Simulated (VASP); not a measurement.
# YSi with r2SCAN + rVV10: from relaxation to properties, part 5 of 7

How well does r2SCAN + rVV10 reproduce what experiment finds for YSi? The cell is relaxed first, and properties follow on it. The start is a computed cell from the Materials Project.

VASP 6.6.1, plane waves and PAW; the level of theory is named at each step.

Still holding for the runs below: The k-mesh is coarse for a metal.

So far. Step 4 (Bands along the symmetry lines (r2SCAN + rVV10)): Of the bands kept, 2 cross the Fermi level on this path. Step 5 (Total and projected DOS (r2SCAN + rVV10)): The finer mesh and the other smearing move the Fermi level by +0.03 eV from the 6×6×6 run, a small shift, which tests the Fermi level alone. Of the states within 0.3 eV of the Fermi level, the largest shares in the PAW spheres are Y d 40 %, Y p 6 % and Si p 6 %. The rest lies in smaller channels or between the spheres.

## 6. Bands along the symmetry lines (r2SCAN + rVV10 + SOC)

This step: r2SCAN with rVV10, spin-orbit coupling; plane waves and PAW (Y_sv, Si) (VASP 6.6.1).

The mesh alone shows little of the dispersion and can miss band extrema, so KPOINTS_OPT adds a path through the symmetry points after the self-consistent cycle. Spin-orbit coupling needs spinors and the noncollinear program, where each band holds one electron.

Input file INCAR:

```
SYSTEM = YSi
PREC = Accurate
ENCUT = 400
EDIFF = 1E-06
NELM = 100
ISMEAR = 0
SIGMA = 0.05
LREAL = .FALSE.
ALGO = Normal
METAGGA = R2SCAN
LUSE_VDW = .TRUE.
IVDW_NL = 2
BPARAM = 11.95
CPARAM = 0.0093
LASPH = .TRUE.
LNONCOLLINEAR = .TRUE.
MAGMOM = 0 0 0 0 0 0 0 0 0 0 0 0
NBANDS = 42
GGA_COMPAT = .FALSE.
LSORBIT = .TRUE.
LMAXMIX = 4
LORBIT = 11
LWAVE = .FALSE.
LCHARG = .FALSE.
KPAR = 4
```

Input file POSCAR:

```
YSi
1.0
    2.1300801255     -5.2616154200      0.0000000000
    2.1300801255      5.2616154200      0.0000000000
    0.0000000000      0.0000000000      3.8524515209
Y Si
2 2
Direct
    0.1402724738      0.8597275262      0.2500000000
    0.8597275262      0.1402724738      0.7500000000
    0.4244722322      0.5755277678      0.2500000000
    0.5755277678      0.4244722322      0.7500000000
```

Input file KPOINTS:

```
Automatic mesh
0
Gamma
5 5 5
0 0 0
```

Input file KPOINTS_OPT:

```
Line mode
16
Line-mode
Reciprocal
  0.00000000   0.00000000   0.00000000 GAMMA
  0.29097262   0.29097262   0.00000000 X

  0.29097262   0.29097262   0.00000000 X
  0.00000000   0.50000000   0.00000000 S

  0.00000000   0.50000000   0.00000000 S
  0.00000000   0.50000000   0.50000000 R

  0.00000000   0.50000000   0.50000000 R
  0.29097262   0.29097262   0.50000000 A

  0.29097262   0.29097262   0.50000000 A
  0.00000000   0.00000000   0.50000000 Z

  0.00000000   0.00000000   0.50000000 Z
  0.00000000   0.00000000   0.00000000 GAMMA

  0.00000000   0.00000000   0.00000000 GAMMA
 -0.50000000   0.50000000   0.00000000 Y

 -0.50000000   0.50000000   0.00000000 Y
 -0.29097262   0.70902738   0.00000000 X1

 -0.29097262   0.70902738   0.00000000 X1
 -0.29097262   0.70902738   0.50000000 A1

 -0.29097262   0.70902738   0.50000000 A1
 -0.50000000   0.50000000   0.50000000 T

 -0.50000000   0.50000000   0.50000000 T
 -0.50000000   0.50000000   0.00000000 Y

  0.00000000   0.00000000   0.50000000 Z
 -0.50000000   0.50000000   0.50000000 T
```

The projector-augmented-wave data sets are Y_sv and Si (PBE family, release 64).

Run with:

```sh
> mpirun -np 4 vasp_ncl
```

Output:

```text
[... set-up lines as in an earlier step ...]
 entering main loop
       N       E                     dE             d eps       ncg     rms          rms(c)
Total rVV10 correction in eV:      0.5324330    32.7904247
Total rVV10 correction in eV:      0.5324330    32.7904247
Total rVV10 correction in eV:      0.5324330    32.7904247
Total rVV10 correction in eV:      0.5324330    32.7904247
DAV:   1     0.924590577059E+02    0.92459E+02   -0.12434E+04  2268   0.114E+03
DAV:   2    -0.551869554974E+02   -0.14765E+03   -0.14116E+03  2624   0.293E+02
DAV:   3    -0.686024658600E+02   -0.13416E+02   -0.13181E+02  3764   0.554E+01
DAV:   4    -0.695536387421E+02   -0.95117E+00   -0.93924E+00  3288   0.149E+01
DAV:   5    -0.695926189067E+02   -0.38980E-01   -0.38955E-01  3268   0.272E+00    0.428E+01
Total rVV10 correction in eV:      0.5215501    32.7904246
Total rVV10 correction in eV:      0.5215501    32.7904246
Total rVV10 correction in eV:      0.5215501    32.7904246
Total rVV10 correction in eV:      0.5215501    32.7904246
DAV:   6    -0.614272309116E+02    0.81654E+01   -0.51456E+00  3162   0.128E+01    0.278E+01
Total rVV10 correction in eV:      0.5173262    32.7904246
Total rVV10 correction in eV:      0.5173262    32.7904246
Total rVV10 correction in eV:      0.5173262    32.7904246
Total rVV10 correction in eV:      0.5173262    32.7904246
DAV:   7    -0.613819774481E+02    0.45253E-01   -0.25723E+00  2658   0.845E+00    0.854E+00
Total rVV10 correction in eV:      0.5173052    32.7904246
Total rVV10 correction in eV:      0.5173052    32.7904246
Total rVV10 correction in eV:      0.5173052    32.7904246
Total rVV10 correction in eV:      0.5173052    32.7904246
DAV:   8    -0.613564221450E+02    0.25555E-01   -0.27635E-01  3110   0.237E+00    0.297E+00
Total rVV10 correction in eV:      0.5176371    32.7904246
Total rVV10 correction in eV:      0.5176371    32.7904246
Total rVV10 correction in eV:      0.5176371    32.7904246
Total rVV10 correction in eV:      0.5176371    32.7904246
DAV:   9    -0.613286999685E+02    0.27722E-01   -0.11425E-01  2618   0.157E+00    0.112E+00
Total rVV10 correction in eV:      0.5178375    32.7904246
Total rVV10 correction in eV:      0.5178375    32.7904246
Total rVV10 correction in eV:      0.5178375    32.7904246
Total rVV10 correction in eV:      0.5178375    32.7904246
DAV:  10    -0.613275408295E+02    0.11591E-02   -0.11063E-02  3010   0.615E-01    0.198E-01
Total rVV10 correction in eV:      0.5178855    32.7904246
Total rVV10 correction in eV:      0.5178855    32.7904246
Total rVV10 correction in eV:      0.5178855    32.7904246
Total rVV10 correction in eV:      0.5178855    32.7904246
DAV:  11    -0.613276251019E+02   -0.84272E-04   -0.69219E-04  3202   0.155E-01    0.579E-02
Total rVV10 correction in eV:      0.5179290    32.7904246
Total rVV10 correction in eV:      0.5179290    32.7904246
Total rVV10 correction in eV:      0.5179290    32.7904246
Total rVV10 correction in eV:      0.5179290    32.7904246
DAV:  12    -0.613276473199E+02   -0.22218E-04   -0.31299E-05  2996   0.394E-02    0.344E-02
Total rVV10 correction in eV:      0.5179536    32.7904246
Total rVV10 correction in eV:      0.5179536    32.7904246
Total rVV10 correction in eV:      0.5179536    32.7904246
Total rVV10 correction in eV:      0.5179536    32.7904246
DAV:  13    -0.613276550556E+02   -0.77357E-05   -0.54789E-06  2846   0.192E-02    0.125E-02
Total rVV10 correction in eV:      0.5179719    32.7904246
Total rVV10 correction in eV:      0.5179719    32.7904246
Total rVV10 correction in eV:      0.5179719    32.7904246
Total rVV10 correction in eV:      0.5179719    32.7904246
DAV:  14    -0.613276567981E+02   -0.17424E-05   -0.26490E-06  2384   0.114E-02    0.120E-02
Total rVV10 correction in eV:      0.5179777    32.7904246
Total rVV10 correction in eV:      0.5179777    32.7904246
Total rVV10 correction in eV:      0.5179777    32.7904246
Total rVV10 correction in eV:      0.5179777    32.7904246
DAV:  15    -0.613276566637E+02    0.13431E-06   -0.40082E-07  1500   0.459E-03
Total rVV10 correction in eV:      0.5179821    32.7904246
Total rVV10 correction in eV:      0.5179821    32.7904246
Total rVV10 correction in eV:      0.5179821    32.7904246
Total rVV10 correction in eV:      0.5179821    32.7904246
Total rVV10 correction in eV:      0.5179812    32.7904246
Total rVV10 correction in eV:      0.5179812    32.7904246
Total rVV10 correction in eV:      0.5179812    32.7904246
Total rVV10 correction in eV:      0.5179812    32.7904246
   1 F= -.61327657E+02 E0= -.61326361E+02  d E =-.259208E-02  mag=    -0.0000    -0.0000     0.0000
 Start KPOINTS_OPT (optional k-point list driver)
k-point batch [1-27\192]
       N       E                     dE             ncg
DAV:   1    -0.453286806060E+04   -0.15931E+05     2276
DAV:   2    -0.869837223830E+04   -0.41655E+04     2620
DAV:   3    -0.907220400979E+04   -0.37383E+03     3716
DAV:   4    -0.909723620375E+04   -0.25032E+02     3262
DAV:   5    -0.909846830336E+04   -0.12321E+01     3304
DAV:   6    -0.909848715267E+04   -0.18849E-01     3182
DAV:   7    -0.909848782925E+04   -0.67658E-03     3166
DAV:   8    -0.909848785168E+04   -0.22426E-04     2732
DAV:   9    -0.909848785287E+04   -0.11904E-05     1988
DAV:  10    -0.909848785297E+04   -0.99320E-07     1736
[...]
k-point batch [190-192\192]
       N       E                     dE             ncg
DAV:   1     0.134845622437E+05   -0.28106E+04      252
DAV:   2     0.130202861625E+05   -0.46428E+03      282
DAV:   3     0.129787153119E+05   -0.41571E+02      406
DAV:   4     0.129758692895E+05   -0.28460E+01      360
DAV:   5     0.129757462192E+05   -0.12307E+00      344
DAV:   6     0.129757421894E+05   -0.40298E-02      368
DAV:   7     0.129757421351E+05   -0.54311E-04      344
DAV:   8     0.129757421332E+05   -0.18345E-05      296
DAV:   9     0.129757421332E+05   -0.20820E-07      192
```

The job ended after 39 min (4 MPI ranks of AMD EPYC 7R43, shared host; peak memory 2.7 GiB; 2.6 h of CPU time).

Parts of OUTCAR (step 6):

```text
   k-points           NKPTS =     27   k-points in BZ     NKDIM =     27   number of bands    NBANDS=     42

   NELECT =      30.0000    total number of electrons

 E-fermi :   5.5149

 k-point     1 :       0.0000    0.0000    0.0000
  band No.  band energies     occupation
    ...
     24       3.0871      1.00000
     25       3.7315      1.00000
     26       3.7315      1.00000
     27       4.3058      1.00000
     28       4.3058      1.00000
     29       5.9276      0.00000
     30       5.9276      0.00000
     31       6.4249      0.00000
     32       6.4249      0.00000
     33       7.5591      0.00000
    ...

  Total        0.0758657     -0.0299857      0.0638962      0.0000000     -0.0000000      0.0000000
  in kB        1.4075833     -0.5563425      1.1855041      0.0000000     -0.0000000      0.0000000
  external PRESSURE =       0.6789149 kB  Pullay stress =       0.0000000 kB

 POSITION                                       TOTAL-FORCE (eV/Angst)
 -----------------------------------------------------------------------------------
      2.13008      3.78550      0.96311         0.000000     -0.009200      0.000000
      2.13008     -3.78550      2.88934         0.000000      0.009200     -0.000000
      2.13008      0.79480      0.96311         0.000000      0.048623      0.000000
      2.13008     -0.79480      2.88934         0.000000     -0.048623      0.000000
 -----------------------------------------------------------------------------------
    total drift:                                0.000000     -0.000000     -0.000000

  FREE ENERGIE OF THE ION-ELECTRON SYSTEM (eV)
  ---------------------------------------------------
  free  energy   TOTEN  =       -61.3276566637 eV

  energy  without entropy=      -61.3250645811  energy(sigma->0) =      -61.32636062

 Spin-Orbit-Coupling matrix elements
 Ion:    1  E_soc:     -0.0943464
 Ion:    2  E_soc:     -0.0943464
 Ion:    3  E_soc:     -0.0004254
 Ion:    4  E_soc:     -0.0004254

 magnetization (x)
# of ion       s       p       d       f       tot
--------------------------------------------------
    1        0.000   0.000   0.000   0.000   0.000
    2        0.000   0.000   0.000   0.000   0.000
    3        0.000   0.000   0.000   0.000   0.000
    4        0.000   0.000   0.000   0.000   0.000
--------------------------------------------------
tot          0.000   0.000   0.000   0.000   0.000

 magnetization (y)
# of ion       s       p       d       f       tot
--------------------------------------------------
    1        0.000   0.000   0.000   0.000   0.000
    2        0.000   0.000   0.000   0.000   0.000
    3        0.000   0.000   0.000   0.000   0.000
    4        0.000   0.000   0.000   0.000   0.000
--------------------------------------------------
tot          0.000   0.000   0.000   0.000   0.000

 magnetization (z)
# of ion       s       p       d       f       tot
--------------------------------------------------
    1        0.000   0.000   0.000   0.000   0.000
    2        0.000   0.000   0.000   0.000   0.000
    3        0.000   0.000   0.000   0.000   0.000
    4        0.000   0.000   0.000   0.000   0.000
--------------------------------------------------
tot          0.000   0.000   0.000   0.000   0.000

[... 7 parts as in an earlier step ...]

[... 9 further parts left out ...]
```

This step gave:

| Item | Value |
| --- | --- |
| SCF cycles | 15 |
| bands | 42 |
| irreducible k-points | 27 |
| free energy (TOTEN) | -61.3277 eV |
| energy at zero smearing | -61.3264 eV |
| Fermi energy | 5.515 eV |
| pressure | 0.06789 GPa |

On-site spin-orbit energy by atom:

```tsv
atom	on-site spin-orbit energy (eV)
Y1	-0.0943
Y2	-0.0943
Si3	-0.0004
Si4	-0.0004
```

The electronic bands at the labelled points (eV, zero at the Fermi level; # counts the bands kept):

```tsv
point	#11	#12	#13	#14	#15	#16	#17	#18
Γ	-1.21	-1.21	0.41	0.41	0.91	0.91	2.04	2.04
0.47 of the way	-1.70	-1.70	0.48	0.48	1.19	1.19	1.47	1.47
X	-1.88	-1.88	0.78	0.78	0.86	0.86	1.40	1.40
0.47 of the way	-1.78	-1.78	0.65	0.65	1.01	1.01	1.44	1.44
S	-1.75	-1.75	0.55	0.55	1.05	1.05	1.47	1.47
0.47 of the way	-1.93	-1.93	-0.30	-0.30	0.55	0.55	2.56	2.56
R	-2.34	-2.34	-0.33	-0.33	-0.33	-0.33	3.53	3.53
0.47 of the way	-2.28	-2.28	-0.26	-0.26	-0.24	-0.24	3.21	3.21
A	-2.18	-2.18	-0.12	-0.12	-0.10	-0.10	2.63	2.63
0.47 of the way	-2.35	-2.35	-0.53	-0.53	-0.49	-0.49	2.92	2.92
Z	-2.11	-2.11	-0.93	-0.93	-0.93	-0.93	3.38	3.38
0.53 of the way	-0.68	-0.68	-0.33	-0.33	0.24	0.24	1.67	1.67
Γ	-1.21	-1.21	0.41	0.41	0.91	0.91	2.04	2.04
0.47 of the way	-1.08	-1.08	0.00	0.00	1.14	1.14	2.18	2.18
Y	-0.98	-0.98	-0.60	-0.60	1.70	1.70	2.04	2.04
0.47 of the way	-0.67	-0.67	-0.23	-0.23	0.83	0.83	1.65	1.65
X1	-1.88	-1.88	0.78	0.78	0.86	0.86	1.40	1.40
0.47 of the way	-1.83	-1.83	-0.20	-0.20	0.56	0.56	1.79	1.79
A1	-2.18	-2.18	-0.12	-0.12	-0.10	-0.10	2.63	2.63
0.53 of the way	-1.88	-1.88	0.59	0.59	0.61	0.61	0.90	0.90
T	-1.67	-1.67	0.12	0.12	0.12	0.12	1.89	1.89
0.47 of the way	-0.75	-0.75	-0.53	-0.53	1.17	1.17	1.21	1.21
Y	-0.98	-0.98	-0.60	-0.60	1.70	1.70	2.04	2.04
jump to Z	-2.11	-2.11	-0.93	-0.93	-0.93	-0.93	3.38	3.38
0.47 of the way	-1.94	-1.94	-0.53	-0.53	-0.53	-0.53	2.80	2.80
T	-1.67	-1.67	0.12	0.12	0.12	0.12	1.89	1.89
```

Of the projections kept (Y, Si), the largest for each band there; the rest of the weight can lie on other orbitals:

```tsv
point	#11	#12	#13	#14	#15	#16	#17	#18
Γ	Y 0.88	Y 0.88	Y 0.98	Y 0.98	Y 0.71	Y 0.71	Y 0.96	Y 0.96
X	Y 0.57	Y 0.57	Y 0.78	Y 0.78	Y 0.95	Y 0.95	Si 0.55	Si 0.55
S	Y 0.61	Y 0.61	Y 0.81	Y 0.81	Y 0.96	Y 0.96	Y 0.58	Y 0.58
R	Y 0.63	Y 0.63	Y 0.94	Y 0.94	Y 0.94	Y 0.94	Y 0.96	Y 0.96
A	Y 0.61	Y 0.61	Y 0.95	Y 0.95	Y 0.95	Y 0.95	Y 0.83	Y 0.83
Z	Y 0.63	Y 0.63	Y 0.85	Y 0.85	Y 0.85	Y 0.85	Y 0.83	Y 0.82
```

There is no gap at this level.

Of the bands kept, 4 cross the Fermi level on this path (spinor bands, one electron each).

(Part 5 of 7 ends here.)

[Lines on the potential files, build, host, timing and source positions are cut from VASP's logs without a mark.]

[Logs are printed without paths, hosts, clocks, repeated set-up lines and the standing remarks that a program may print on its own settings, such as how far it seeks lower states.]

[Hosts, paths, dates, database ids (printed as entryN), source tags and the programs' standing remarks are cut or masked in the printed files.]

[A measured line is paired with the nearest computed mode of its activity, which favours agreement.]

[In band tables of VASP the shares of atoms and orbitals are scaled to a sum of 1 inside the atoms' spheres.]
